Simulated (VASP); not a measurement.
Computed with PW91 GGA, VASP's PBE PAW potentials (set 64) (plane waves; VASP).

The input files of a VASP run:

INCAR:
```
! general
SYSTEM =HfS2
PREC   =Accurate
ENCUT  =520   ! plane-wave cut-off (eV)
LREAL  =.FALSE.   ! projection in real space or not
LASPH  =.TRUE.   ! aspherical one-centre terms

! electronic loop
EDIFF  =1E-6
NELM   =100
ALGO   =Normal
LMAXMIX=6

! smearing
ISMEAR =0   ! Gaussian
SIGMA  =0.05

! functional
GGA    =91   ! PW91

! ions
IBRION =2
NSW    =60   ! most ionic steps
ISIF   =3
EDIFFG =-0.02   ! ionic stop

! output
LWAVE  =.FALSE.
LCHARG =.FALSE.
```

KPOINTS:
```
Automatic mesh
0
Gamma
6 6 3
0 0 0
```

**POSCAR**
```
HfS2
1
    1.8258623620    -3.1624861595    -0.0000000000
    1.8258623620     3.1624861595     0.0000000000
   -0.0000000000    -0.0000000000     6.9212568768
Hf S
1 2
Direct
  0.0000000000   0.0000000000   0.0000000000
  0.3333330000   0.6666670000   0.2079918535
  0.6666670000   0.3333330000   0.7920081465
```

POTCAR, in this order: Hf_pv S (PBE.64 set). Program: vasp_std.

### Question
What will the output report for the number of irreducible k-points (NKPTS), largest plane-wave count, number of space-group operations, FFT grid (NGX, NGY, NGZ)?

### Answer

* **number of irreducible k-points (NKPTS)**: 17
* **largest plane-wave count**: 2185
* **number of space-group operations**: 12
* **FFT grid (NGX, NGY, NGZ)**: 28 × 28 × 54

The compound is HfS2 in the 1T layered structure. It was relaxed first, which changed the volume by +20 %. The start is the result of an earlier pass.
